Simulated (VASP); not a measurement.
# Li2MgReO6 (I4/mmm) in VASP: single point with PBE

Aim: the single point of Li2MgReO6 with PBE.

Program: VASP 6.6.1. These are calculated values, not measurements. Logs are shortened: lines on timing, memory, paths and dates and some standing lists are left out, and cuts for length are marked.

## 1. The crystal as given

It takes space group I4/mmm (No. 139, tetragonal). Conventional cell: a = 5.029 Å, b = 5.029 Å, c = 7.153 Å, α = 90.00°, β = 90.00°, γ = 90.00°. Re (site symmetry 4/mmm) has 6 O at 1.75 to 1.77 Å as nearest neighbours. O (site symmetry m2m) has 1 Re at 1.75 Å and 1 Mg at 1.80 Å as nearest neighbours. O (site symmetry 4mm) has 1 Re at 1.77 Å and 1 Mg at 1.81 Å as nearest neighbours. Around Mg (site symmetry 4/mmm) lie 6 O at 1.80 to 1.81 Å. Around Li (site symmetry -4m2) lie 12 O at 2.51 to 2.52 Å.

The cell was built by a generator and needn't be a form met in nature.

## 2. Single point, PBE

File INCAR:

```
  PREC = Accurate
  ENCUT = 520
  EDIFF = 1E-6
  ISMEAR = -1
  SIGMA = 0.0742
  LREAL = F
  LASPH = T
  NELM = 100
  ALGO = Fast
  ISIF = 2
  LWAVE = F
  LCHARG = T
  GGA = PE
  LELF = T
  LVHAR = T
  NBANDS = 36
```

File KPOINTS:

```
regular mesh
0
Gamma
  8 8 8
```

File POSCAR:

```
Li2MgReO6
1.0
    0.0000000000      5.0292270000      0.0000000000
    5.0292270000      0.0000000000      0.0000000000
    2.5146130000      2.5146130000     -3.5764660000
Re O Mg Li
1 6 1 2
Direct
    0.0000000000      0.0000000000      0.0000000000
    0.2466000000      0.2466000000      0.0000000000
    0.2466000000      0.7534000000      0.0000000000
    0.7534000000      0.7534000000      0.0000000000
    0.7534000000      0.2466000000      0.0000000000
    0.2471000000      0.2471000000      0.5058000000
    0.7529000000      0.7529000000      0.4942000000
    0.5000000000      0.5000000000      0.0000000000
    0.7500000000      0.2500000000      0.5000000000
    0.2500000000      0.7500000000      0.5000000000
```

Potentials or basis: VASP PAW PBE potentials, release 64 (Re, O, Mg, Li_sv).

Started as:

```
> cat potpaw_PBE.64/Re/POTCAR potpaw_PBE.64/O/POTCAR potpaw_PBE.64/Mg/POTCAR potpaw_PBE.64/Li_sv/POTCAR > POTCAR
> mpirun -np 1 vasp_std > vasp.out
```

OUTCAR:

```text
PREC = Accurate
   ENCUT = 520
   EDIFF = 1E-6
   ISMEAR = -1
   LREAL = F
   LASPH = T
   NELM = 100
   ISIF = 2
   GGA = PE

 ion  position               nearest neighbor table
   1  0.000  0.000  0.000-   2 1.75   3 1.75   4 1.75   5 1.75   6 1.77   7 1.77
   2  0.247  0.247  0.000-   1 1.75   8 1.80
   3  0.247  0.753  0.000-   1 1.75   8 1.80
   4  0.753  0.753  0.000-   1 1.75   8 1.80
   5  0.753  0.247  0.000-   1 1.75   8 1.80
   6  0.247  0.247  0.506-   1 1.77   8 1.81
   7  0.753  0.753  0.494-   1 1.77   8 1.81
   8  0.500  0.500  0.000-   2 1.80   3 1.80   4 1.80   5 1.80   6 1.81   7 1.81  10 3.09   9 3.09
                             9 3.09  10 3.09  10 3.09   9 3.09  10 3.09   9 3.09
   9  0.750  0.250  0.500-   8 3.09   8 3.09   8 3.09   8 3.09
  10  0.250  0.750  0.500-   8 3.09   8 3.09   8 3.09   8 3.09

  LATTYP: Found a body centered tetragonal cell.
 ALAT       =     5.0292270000
 C/A-ratio  =     1.4222726475

  Lattice vectors:

 A1 = (  -2.5146130000,   2.5146140000,   3.5764660000)
 A2 = (   2.5146140000,  -2.5146130000,   3.5764660000)
 A3 = (   2.5146130000,   2.5146130000,  -3.5764660000)

Analysis of symmetry for initial positions (statically):
=====================================================================
 Subroutine PRICEL returns:
 Original cell was already a primitive cell.

 Routine SETGRP: Setting up the symmetry group for a
 body centered tetragonal supercell.

 Subroutine GETGRP returns: Found 16 space group operations
 (whereof 16 operations were pure point group operations)
 out of a pool of 16 trial point group operations.

The static configuration has the point symmetry D_4h.

Analysis of symmetry for dynamics (positions and initial velocities):
=====================================================================
 Subroutine PRICEL returns:
 Original cell was already a primitive cell.

 Routine SETGRP: Setting up the symmetry group for a
 body centered tetragonal supercell.

 Subroutine GETGRP returns: Found 16 space group operations
 (whereof 16 operations were pure point group operations)
 out of a pool of 16 trial point group operations.

The dynamic configuration has the point symmetry D_4h.

 Subroutine INISYM returns: Found 16 space group operations
 (whereof 16 operations are pure point group operations),
 and found     1 'primitive' translations

----------------------------------------------------------------------------------------
[... 119 lines left out ...]
   PSTRESS=    0.0 pullay stress
   NELECT =      51.0000    total number of electrons
   NUPDOWN=      -1.0000    fix difference up-down
   EMIN   =  10.00;   EMAX   =-10.00  energy-range for DOS
   EFERMI =   0.00;   METHOD = LEGACY
   ISMEAR =    -1;   SIGMA  =   0.07  broadening in eV -4-tet -1-fermi 0-gaus
   EFERMI_NEDOS =   21; number of points for ismear=-14 and -15
   IALGO  =     68    algorithm
   IMIX   =      4    mixing-type and parameters
     AMIX     =   0.40;   BMIX     =  1.00
     AMIX_MAG =   1.60;   BMIX_MAG =  1.00
  volume/ion in A,a.u.               =       9.05        61.05
  Fermi-wavevector in a.u.,A,eV,Ry     =   1.352423  2.555710 24.885726  1.829049
  Thomas-Fermi vector in A             =   2.479763
   LORBIT       =      0    0 simple, 1 ext, 2 COOP (PROOUT), +10 PAW based schemes
   GGA     = PE    functional components
   LHFCALC =     F    Hartree Fock is set to
   AEXX    =    0.0000 exact exchange contribution
   IVDW    =     0    specifies the selected vdW correction
   LEPSILON=     F    determine dielectric tensor
   LRPA    =     F    only Hartree local field effects (RPA)
 non-spin polarized calculation
 RMM-DIIS sequential band-by-band and
  energy-cutoff  :      520.00
  volume of cell :       90.46
 maximum number of plane-waves:      2452
 NGX is ok and might be reduce to    40
   NGX = 19   NGY = 19   NGZ = 19

 number of electron      50.9999987 magnetization

 Free energy of the ion-electron system (eV)
  ---------------------------------------------------
  ext. energy  EPLUGINS =         0.00000000
  ---------------------------------------------------
  free energy    TOTEN  =       -60.18515813 eV

  energy without entropy =      -60.11851675  energy(sigma->0) =      -60.15183744

 E-fermi :   3.2823     XC(G=0): -10.9411

 val. band max:        3.2585212872   @ k =  -0.3750   0.1250  -0.0000
 cond. band min:       3.3267405305   @ k =   0.2500   0.0000   0.0000
 fundamental gap:      0.0682192433
 Fermi energy:         3.2822960682

 k-point     1 :       0.0000    0.0000    0.0000
  band No.  band energies     occupation
      1     -41.7468      2.00000
      2     -41.7436      2.00000
      3     -16.0244      2.00000
      4     -14.6472      2.00000
      5     -14.5652      2.00000
      6     -13.3789      2.00000
[... 925 lines left out ...]
     35      14.8421      0.00000
     36      15.1389      0.00000

 [... further k-points ...]

------------------------ aborting loop because EDIFF is reached ----------------------------------------

  FORCE on cell =-STRESS in cart. coord.  units (eV):
  Direction    XX          YY          ZZ          XY          YZ          ZX
  --------------------------------------------------------------------------------------
  -------------------------------------------------------------------------------------
  Total       36.8929887     36.8929887     34.4980444      0.0000000      0.0000048      0.0000048
  in kB      653.4281556    653.4281556    611.0102302      0.0000000      0.0000854      0.0000854
  external PRESSURE =     639.2888472 kB  Pullay stress =       0.0000000 kB

 VOLUME and BASIS-vectors are now :
 -----------------------------------------------------------------------------
  energy-cutoff  :      520.00
  volume of cell :       90.46
      direct lattice vectors                 reciprocal lattice vectors
     0.000000000  5.029227000  0.000000000     0.000000000  0.198837714  0.139802783
     5.029227000  0.000000000  0.000000000     0.198837714  0.000000000  0.139802783
     2.514613000  2.514613000 -3.576466000     0.000000000  0.000000000 -0.279605622

 POSITION                                       TOTAL-FORCE (eV/Angst)
 -----------------------------------------------------------------------------------
      0.00000      0.00000      0.00000        -0.000000     -0.000000      0.000000
      1.24021      1.24021      0.00000         2.206277      2.206277      0.000000
      3.78902      1.24021      0.00000        -2.206277      2.206277      0.000000
      3.78902      3.78902      0.00000        -2.206277     -2.206277     -0.000000
      1.24021      3.78902      0.00000         2.206277     -2.206277     -0.000000
      2.51461      2.51461     -1.80898         0.000000      0.000000      2.643780
      5.02923      5.02923     -1.76749        -0.000000     -0.000000     -2.643780
      2.51461      2.51461      0.00000        -0.000000     -0.000000      0.000000
      2.51461      5.02923     -1.78823        -0.000000     -0.000000     -0.000000
      5.02923      2.51461     -1.78823        -0.000000     -0.000000      0.000000
 -----------------------------------------------------------------------------------
    total drift:                               -0.000000      0.000000     -0.000000

  FREE ENERGIE OF THE ION-ELECTRON SYSTEM (eV)
  ---------------------------------------------------
  free  energy   TOTEN  =       -60.1851581324 eV

  energy  without entropy=      -60.1185167523  energy(sigma->0) =      -60.15183744
```

OSZICAR:

```text
N       E                     dE             d eps       ncg     rms          rms(c)
DAV:   1     0.340130924770E+03    0.34013E+03   -0.26468E+04  6668   0.155E+03
DAV:   2    -0.496065381992E+02   -0.38974E+03   -0.37156E+03  7248   0.452E+02
DAV:   3    -0.730673634272E+02   -0.23461E+02   -0.23109E+02  7112   0.113E+02
[... 24 lines left out ...]
RMM:  28    -0.601851523942E+02   -0.28221E-05   -0.25760E-05  5558   0.429E-02    0.857E-04
RMM:  29    -0.601851545702E+02   -0.21760E-05   -0.19229E-05  5389   0.425E-02    0.130E-03
RMM:  30    -0.601851560987E+02   -0.15285E-05   -0.13831E-05  5197   0.408E-02    0.335E-03
RMM:  31    -0.601851572717E+02   -0.11730E-05   -0.10774E-05  5036   0.399E-02    0.261E-03
RMM:  32    -0.601851581324E+02   -0.86063E-06   -0.76964E-06  4869   0.394E-02
   1 F= -.60185158E+02 E0= -.60151837E+02  d E =-.666414E-01
```

Run time: 6.9 min. Hardware: 1 thread of AMD EPYC 9R45 (Zen 5), shared host; peak memory 0.33 GiB.

Results:

| Item | Value |
| --- | --- |
| Free energy | -60.1852 eV |
| Largest force | 3.120 eV/Å |
| Band gap on the k mesh | none (metal or under the smearing width) |

Forces on the atoms (eV/Å):
```
Re   0.000  0.000  0.000
O    2.206  2.206  0.000
O   -2.206  2.206  0.000
O   -2.206 -2.206  0.000
O    2.206 -2.206  0.000
O    0.000  0.000  2.644
O    0.000  0.000 -2.644
Mg   0.000  0.000  0.000
Li   0.000  0.000  0.000
Li   0.000  0.000  0.000
```

Caveat: the cutoff is under 1.25 times the usual one of these potentials, so pressure, stress and relaxed cells hold a basis-set (Pulay) error; the pressure on the cell as given is tens of GPa; an odd number of electrons without spin polarisation forces a metal; a magnetic or distorted state may lie lower.
